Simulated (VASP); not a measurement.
Output of a VASP run:

File OSZICAR:
```
       N       E                     dE             d eps       ncg     rms          rms(c)
DAV:   1     0.127277116556E+03    0.12728E+03   -0.93759E+03  6760   0.159E+03
DAV:   2    -0.196636888558E+02   -0.14694E+03   -0.14297E+03  6920   0.395E+02
DAV:   3    -0.291616314274E+02   -0.94979E+01   -0.93489E+01  9990   0.940E+01
DAV:   4    -0.294858804377E+02   -0.32425E+00   -0.32395E+00  8671   0.160E+01
DAV:   5    -0.294954686336E+02   -0.95882E-02   -0.95874E-02 10127   0.243E+00    0.172E+01
DAV:   6    -0.243377445359E+02    0.51577E+01   -0.26095E+01  8982   0.599E+01    0.394E+00
DAV:   7    -0.243758542560E+02   -0.38110E-01   -0.16907E+00  7491   0.153E+01    0.343E+00
DAV:   8    -0.243858392307E+02   -0.99850E-02   -0.16413E-01 10044   0.369E+00    0.742E-01
DAV:   9    -0.243795674873E+02    0.62717E-02   -0.67600E-02  9218   0.349E+00    0.283E-01
DAV:  10    -0.243788177576E+02    0.74973E-03   -0.48941E-03  8477   0.986E-01    0.649E-02
DAV:  11    -0.243788297420E+02   -0.11984E-04   -0.36230E-04  9669   0.251E-01    0.569E-02
DAV:  12    -0.243788072883E+02    0.22454E-04   -0.13694E-04  8871   0.162E-01    0.101E-02
DAV:  13    -0.243788068236E+02    0.46467E-06   -0.89434E-06  8243   0.391E-02
   1 F= -.24378807E+02 E0= -.24378624E+02  d E =-.548883E-03
```

File OUTCAR:
```
------------------------ aborting loop because EDIFF is reached ----------------------------------------
  FORCE on cell =-STRESS in cart. coord.  units (eV):
  Direction    XX          YY          ZZ          XY          YZ          ZX
  --------------------------------------------------------------------------------------
  Total       -0.2835130      1.1198439      1.1923979     -0.1355998      0.0000000      0.0000000
  in kB      -17.9685050     70.9735465     75.5718814     -8.5940529      0.0000000      0.0000000
  external PRESSURE =      42.8589743 kB  Pullay stress =       0.0000000 kB
  volume of cell :       25.28
      direct lattice vectors                 reciprocal lattice vectors
     1.527656000 -2.602740000  0.000000000     0.327298816 -0.192105243  0.000000000
     1.527656000  2.602740000  0.000000000     0.327298816  0.192105243  0.000000000
     0.000000000  0.000000000  3.178961000     0.000000000  0.000000000  0.314568188
 POSITION                                       TOTAL-FORCE (eV/Angst)
 -----------------------------------------------------------------------------------
      0.00000      0.00000      0.00000         0.420211      0.014698      0.000000
      1.52766      0.86758      1.58948         0.654112     -0.016124      0.000000
      1.58527     -0.86758      1.58948        -1.074322      0.001426      0.000000
 -----------------------------------------------------------------------------------
    total drift:                                0.000039      0.000008      0.000000
  FREE ENERGIE OF THE ION-ELECTRON SYSTEM (eV)
  ---------------------------------------------------
  free  energy   TOTEN  =       -24.3788068236 eV

  energy  without entropy=      -24.3782579411  energy(sigma->0) =      -24.37862386
```
(Selected blocks of OUTCAR.)

**POSCAR**
```
TiB2
1
    1.5276560000    -2.6027400000     0.0000000000
    1.5276560000     2.6027400000     0.0000000000
    0.0000000000     0.0000000000     3.1789610000
Ti B
1 2
Direct
  0.0000000000   0.0000000000   0.0000000000
  0.3333330000   0.6666670000   0.5000000000
  0.6855250000   0.3521910000   0.5000000000
```

Problem. Reconstruct the remaining input files.

Solution. One answer among several that fit: the input of the run itself, PBE GGA, plane waves, VASP's PBE PAW potentials (set 64).

INCAR:
```
LWAVE=.FALSE.
EDIFF=1E-6   ! SCF stop (eV)
PREC=Accurate
SYSTEM=TiB2
GGA=PE   ! PBE
ISMEAR=1
NELM=100
LASPH=.TRUE.   ! aspherical one-centre terms
LREAL=.FALSE.   ! projection in real space or not
ENCUT=520
ISIF=2
LCHARG=.FALSE.
LMAXMIX=4
SIGMA=0.1
ALGO=Normal   ! blocked Davidson
```

KPOINTS:
```
Regular mesh
0
gamma
  10 10 9
0 0 0
```

POTCAR, in this order: Ti_sv B (PBE.64 set). Program: vasp_std.

The compound is TiB2 in the AlB2 type structure. The cell was not relaxed at this level, atoms are displaced from their ideal sites.
